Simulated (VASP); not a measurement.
Given:

```yaml
crystal:
  lattice:
    - [2.96056, 0.00000, 0.00000]
    - [0.00000, 2.96056, 0.00000]
    - [0.00000, 0.00000, 2.96056]
  atoms:
    - { symbol: Zn, position: [0.50000, 0.50000, 0.50000] }
    - { symbol: Cu, position: [0.00000, 0.00000, 0.00000] }
```

The numbers are results of PBE GGA, VASP's PBE PAW potentials (set 64) (plane waves; VASP), not measurements. Settings: 480 eV cut-off, 16×16×16 Γ-centred mesh, first-order Methfessel-Paxton smearing of 0.10 eV, potentials Zn Cu.

Each row applies one change to this cell, which was relaxed at other settings and keeps the small stress of the first row; at a fixed cut-off the stress holds a Pulay part, so it need not integrate to ΔE exactly. Stress is in GPa, positive when the cell is compressed.

```tsv
change	ΔE (meV/atom)	σxx	σyy	σzz	largest shear component, with its sign (GPa)	largest force (eV/Å)
none	0.0	0.77	0.77	0.77	0.00	0.000
isotropic strain of +0.5 %	-0.1	-0.94	-0.94	-0.94	0.00	0.000
isotropic strain of -0.5 %	2.3	2.61	2.61	2.61	0.00	0.000
isotropic strain of +1.0 %	1.8	-2.51	-2.51	-2.51	0.00	0.000
isotropic strain of -1.0 %	6.8	4.60	4.60	4.60	0.00	0.000
isotropic strain of +1.5 %	5.6	-3.94	-3.94	-3.94	0.00	0.000
isotropic strain of -1.5 %	13.7	6.74	6.74	6.74	0.00	0.000
isotropic strain of +2.0 %	11.2	-5.26	-5.26	-5.26	0.00	0.000
isotropic strain of -2.0 %	23.2	9.03	9.03	9.03	0.00	0.000
isotropic strain of +2.5 %	18.5	-6.47	-6.47	-6.47	0.00	0.000
isotropic strain of -2.5 %	35.4	11.54	11.54	11.54	0.00	0.000
isotropic strain of +3.0 %	27.3	-7.57	-7.57	-7.57	0.00	0.000
isotropic strain of -3.0 %	50.5	14.24	14.24	14.24	0.00	0.000
```

Failed runs are left out, and for metals the shear rows, which the mesh's noise covers.

The compound is CuZn in the CsCl type structure. The electron count is odd and the run is not spin-polarised, which forces a metal.
